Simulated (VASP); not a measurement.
Data:

```
CELL_PARAMETERS angstrom
      3.51553     0.00000     0.00000
     -1.75777     3.04454     0.00000
      0.00000     0.00000     4.64298
ATOMIC_POSITIONS crystal
  Cd 0.00000 0.00000 0.00000
  H  0.66667 0.33333 0.55096
  H  0.33333 0.66667 0.44904
  O  0.66667 0.33333 0.75937
  O  0.33333 0.66667 0.24063
```

Level of theory: PBE GGA, VASP's PBE PAW potentials (set 64) (plane waves; VASP 6.6.1). Run with 520 eV cut-off, 6×6×4 Γ-centred mesh, Gaussian smearing of 0.050 eV, potentials Cd H O.

Which forces act on the atoms, in eV/Å?

```json
[
 {"atom": "Cd1", "Fx": "0.000", "Fy": "0.000", "Fz": "0.000"},
 {"atom": "H2", "Fx": "0.000", "Fy": "0.000", "Fz": "-0.368"},
 {"atom": "H3", "Fx": "0.000", "Fy": "0.000", "Fz": "0.368"},
 {"atom": "O4", "Fx": "0.000", "Fy": "0.000", "Fz": "0.285"},
 {"atom": "O5", "Fx": "0.000", "Fy": "0.000", "Fz": "-0.285"}
]
```

Give the stress tensor in GPa (positive for a compressed cell).

```
3.95  0.00  0.00
0.00  3.95  0.00
0.00  0.00  4.89
```
The pressure is its mean diagonal, 4.26 GPa.

The structure comes from a computed database's CdH2O2 entry (P-3m1); how it stands against other phases isn't given here. The cell was not relaxed at this level.
